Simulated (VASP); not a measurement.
Method: PBEsol GGA, VASP's PBE PAW potentials (set 64) (plane waves; VASP).

A VASP calculation is set up with these files.

### POSCAR
```
LaTaO4
7.5967810
  0.2595359858  -0.9657333799   0.0000000000
  0.2595359858   0.9657333799   0.0000000000
  0.0000000000   0.0000000000   0.7377228391
La Ta O
2 2 8
Cartesian
  0.2595359858  -0.6320349093   0.1256685662
  0.2595359858   0.6320349093   0.4945299857
  0.2595359858  -0.1651243287   0.1514268152
  0.2595359858   0.1651243287   0.5202882348
  0.2595359858  -0.7967055853   0.5378105309
  0.2595359858   0.7967055853   0.1689491113
  0.2595359858   0.0602010712   0.0703980204
  0.2595359858  -0.0602010712   0.4392594400
  0.2595359858  -0.3757362341   0.3112998473
  0.2595359858   0.3757362341   0.6801612668
  0.2595359858  -0.3281391142   0.6968430361
  0.2595359858   0.3281391142   0.3279816166
```

### KPOINTS
```
Regular mesh
0
gamma
7 7 5
```

INCAR:
```
# general
SYSTEM    =  LaTaO4
PREC      =  Accurate
ENCUT     =  520
LREAL     =  F
LASPH     =  T

# electronic loop
EDIFF     =  1E-7
NELM      =  100
ALGO      =  Normal
LMAXMIX   =  6

# smearing
ISMEAR    =  0
SIGMA     =  0.01

# functional
GGA       =  PS

# ions
ISIF      =  2

# output
LWAVE     =  F
LCHARG    =  F

# other
LCALCPOL  =  T
DIPOL     =  0.123 0.137 0.151
```

POTCAR, in this order: La Ta_pv O (PBE.64 set). Program: vasp_std.

Output

OSZICAR:
```
       N       E                     dE             d eps       ncg     rms          rms(c)
DAV:   1     0.127163684987E+04    0.12716E+04   -0.41140E+04  5971   0.247E+03
DAV:   2     0.241743262641E+03   -0.10299E+04   -0.96139E+03  5761   0.574E+02
DAV:   3    -0.513160199318E+02   -0.29306E+03   -0.27634E+03  7407   0.254E+02
DAV:   4    -0.128551862049E+03   -0.77236E+02   -0.73725E+02  9000   0.110E+02
DAV:   5    -0.134455177824E+03   -0.59033E+01   -0.58871E+01  9269   0.326E+01    0.558E+01
DAV:   6    -0.116055936598E+03    0.18399E+02   -0.12412E+02  7488   0.517E+01    0.231E+01
DAV:   7    -0.116267437196E+03   -0.21150E+00   -0.13024E+01  8952   0.269E+01    0.115E+01
DAV:   8    -0.116248912961E+03    0.18524E-01   -0.11507E+00  9432   0.633E+00    0.157E+00
DAV:   9    -0.116231772531E+03    0.17140E-01   -0.23728E-01  9272   0.271E+00    0.528E-01
DAV:  10    -0.116232570189E+03   -0.79766E-03   -0.33030E-02  9568   0.104E+00    0.188E-01
DAV:  11    -0.116233064299E+03   -0.49411E-03   -0.68661E-03  8968   0.509E-01    0.106E-01
DAV:  12    -0.116233360989E+03   -0.29669E-03   -0.14190E-03  8872   0.215E-01    0.499E-02
DAV:  13    -0.116233370842E+03   -0.98536E-05   -0.50327E-04  8776   0.133E-01    0.293E-02
DAV:  14    -0.116233387597E+03   -0.16755E-04   -0.91928E-05  8528   0.604E-02    0.908E-03
DAV:  15    -0.116233393042E+03   -0.54450E-05   -0.27903E-05  9240   0.289E-02    0.683E-03
DAV:  16    -0.116233393350E+03   -0.30777E-06   -0.55954E-06  8784   0.156E-02    0.251E-03
DAV:  17    -0.116233393570E+03   -0.22015E-06   -0.18520E-06  7616   0.692E-03    0.165E-03
DAV:  18    -0.116233393579E+03   -0.88676E-08   -0.55773E-07  6008   0.513E-03
   1 F= -.11623339E+03 E0= -.11623339E+03  d E =-.614365E-95
```

**OUTCAR**
```
------------------------ aborting loop because EDIFF is reached ----------------------------------------
  FORCE on cell =-STRESS in cart. coord.  units (eV):
  Direction    XX          YY          ZZ          XY          YZ          ZX
  --------------------------------------------------------------------------------------
  Total        0.4189134      6.6483988     -1.5863169      0.0000000      0.0000000      0.0000000
  in kB        4.1396909     65.6993046    -15.6759423      0.0000000      0.0000000      0.0000000
  external PRESSURE =      18.0543511 kB  Pullay stress =       0.0000000 kB
  volume of cell :      162.13
      direct lattice vectors                 reciprocal lattice vectors
     1.971638045 -7.336464992  0.000000000     0.253596243 -0.068152714  0.000000000
     1.971638045  7.336464992  0.000000000     0.253596243  0.068152714  0.000000000
     0.000000000  0.000000000  5.604318848     0.000000000  0.000000000  0.178433816
 POSITION                                       TOTAL-FORCE (eV/Angst)
 -----------------------------------------------------------------------------------
      1.97164     -4.80143      0.95468         0.000000      0.054288     -0.187745
      1.97164      4.80143      3.75684         0.000000     -0.054288     -0.187745
      1.97164     -1.25441      1.15036         0.000000     -2.338251      0.811970
      1.97164      1.25441      3.95252         0.000000      2.338251      0.811970
      1.97164     -6.05240      4.08563         0.000000      0.061827      0.441951
      1.97164      6.05240      1.28347         0.000000     -0.061827      0.441951
      1.97164      0.45733      0.53480         0.000000      2.511451     -1.729464
      1.97164     -0.45733      3.33696         0.000000     -2.511451     -1.729464
      1.97164     -2.85439      2.36488         0.000000     -0.581042      0.457394
      1.97164      2.85439      5.16704         0.000000      0.581042      0.457394
      1.97164     -2.49280      5.29376         0.000000      0.468436      0.205895
      1.97164      2.49280      2.49160         0.000000     -0.468436      0.205895
 -----------------------------------------------------------------------------------
    total drift:                               -0.000001      0.000000      0.001807
  FREE ENERGIE OF THE ION-ELECTRON SYSTEM (eV)
  ---------------------------------------------------
  free  energy   TOTEN  =      -116.2333935792 eV

  energy  without entropy=     -116.2333935792  energy(sigma->0) =     -116.23339358

            Ionic dipole moment: p[ion]=(    19.87411    -9.44937   -46.72091 ) |e| Angst

 Total electronic dipole moment: p[elc]=(     0.00000    -0.00000     3.48021 ) |e| Angst
```
(Selected blocks of OUTCAR.)

**OUTCAR**
```
 val. band max:        4.0144111142   @ k =   0.2857   0.1429   0.0000

 cond. band min:       7.3751299495   @ k =  -0.1429   0.1429   0.0000


 Fermi energy:         4.1593042650

 k-point     1 :       0.0000    0.0000    0.0000
  band No.  band energies     occupation
      1     -29.6755      2.00000
      2     -29.6480      2.00000
      3     -29.6060      2.00000
      4     -29.5732      2.00000
      5     -29.5340      2.00000
      6     -29.5294      2.00000
      7     -25.7858      2.00000
      8     -25.6930      2.00000
      9     -13.2497      2.00000
     10     -13.2397      2.00000
     11     -12.9487      2.00000
     12     -12.7252      2.00000
     13     -12.2839      2.00000
     14     -12.1492      2.00000
     15     -12.0320      2.00000
     16     -11.9379      2.00000
     17      -9.4700      2.00000
     18      -9.2629      2.00000
     19      -9.1429      2.00000
     20      -9.1382      2.00000
     21      -8.8809      2.00000
     22      -8.0987      2.00000
     23      -0.3775      2.00000
     24      -0.2170      2.00000
     25      -0.0349      2.00000
     26       0.8222      2.00000
     27       0.8734      2.00000
     28       0.9481      2.00000
     29       1.2893      2.00000
     30       1.4171      2.00000
     31       1.5465      2.00000
     32       1.6645      2.00000
     33       1.8693      2.00000
     34       1.8799      2.00000
     35       2.0361      2.00000
     36       2.4107      2.00000
     37       2.4334      2.00000
     38       2.4460      2.00000
     39       2.8187      2.00000
     40       2.9623      2.00000
     41       2.9961      2.00000
     42       3.2584      2.00000
     43       3.2800      2.00000
     44       3.4779      2.00000
     45       3.6003      2.00000
     46       3.8494      2.00000
     47       7.3770      0.00000
     48       7.5422      0.00000
     49       8.3176      0.00000
     50       8.5609      0.00000
     51       8.6292      0.00000
...
```

Unless said otherwise, spin-orbit coupling is left out, though it shifts the bands of the heavy elements here.

The structure comes from a computed database's LaTaO4 entry (Cmc2_1); how it stands against other phases isn't given here. It was relaxed first.
